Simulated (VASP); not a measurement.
Method: PBE GGA + U (Dudarev), VASP's PBE PAW potentials (set 64) (plane waves; VASP).

VASP input:

POSCAR:
```
TiS2
3.410
  0.5000000000  -0.8660255132   0.0000000000
  0.5000000000   0.8660255132   0.0000000000
  0.0000000000   0.0000000000   1.6715542522
Ti S
1 2
Direct
  0.0000000000   0.0000000000   0.0000000000
  0.3333330000   0.6666670000   0.2500000000
  0.6666670000   0.3333330000   0.7500000000
```

**INCAR**
```
# general
SYSTEM    = TiS2
PREC      = Accurate
ENCUT     = 400   # plane-wave cut-off (eV)
LREAL     = .False.
LASPH     = .True.

# electronic loop
EDIFF     = 1E-6
NELM      = 100
ALGO      = Normal   # blocked Davidson
LMAXMIX   = 4   # l cut-off of mixed one-centre charges

# smearing
ISMEAR    = 1   # Methfessel-Paxton
SIGMA     = 0.1   # width (eV)

# functional
GGA       = PE

# DFT+U
LDAU      = .True.
LDAUTYPE  = 2   # Dudarev
LDAUL     = 2 -1
LDAUU     = 3.0 0
LDAUJ     = 0 0
LDAUPRINT = 1

# ions
ISIF      = 2

# output
LWAVE     = .False.
LCHARG    = .False.
LORBIT    = 10
```

### KPOINTS
```
Automatic mesh
0
Gamma
9 9 5
0 0 0
```

POTCAR, in this order: Ti_sv S (PBE.64 set). Program: vasp_std.

**Question.** What does the run give for the energy per atom (σ→0), pressure?

**Answer.** 
```json
{
  "energy per atom (σ→0)": "-5.957 eV/atom",
  "pressure": "3.21 GPa"
}
```

**OSZICAR**
```
...
DAV:  10    -0.178705020080E+02    0.40796E-02   -0.16944E-01  2128   0.304E+00    0.507E-01
DAV:  11    -0.178714122215E+02   -0.91021E-03   -0.52963E-03  2064   0.568E-01    0.354E-01
DAV:  12    -0.178694323694E+02    0.19799E-02   -0.18706E-02  2296   0.102E+00    0.795E-02
DAV:  13    -0.178695613846E+02   -0.12902E-03   -0.16396E-03  2056   0.331E-01    0.479E-02
DAV:  14    -0.178695138231E+02    0.47562E-04   -0.24530E-04  2072   0.127E-01    0.112E-02
DAV:  15    -0.178695131270E+02    0.69614E-06   -0.11174E-05  1976   0.230E-02    0.535E-03
DAV:  16    -0.178695124008E+02    0.72612E-06   -0.31861E-06  1552   0.125E-02
   1 F= -.17869512E+02 E0= -.17869648E+02  d E =0.405979E-03
```

The compound is TiS2 in the 1T layered structure. The cell was not relaxed at this level. The run is one of a series of settings (LDAU = .TRUE., LDAUJ = 0 0, LDAUL = 2 -1, LDAUTYPE = 2, LDAUU = 3.0 0 against the base run), some of them coarse on purpose.
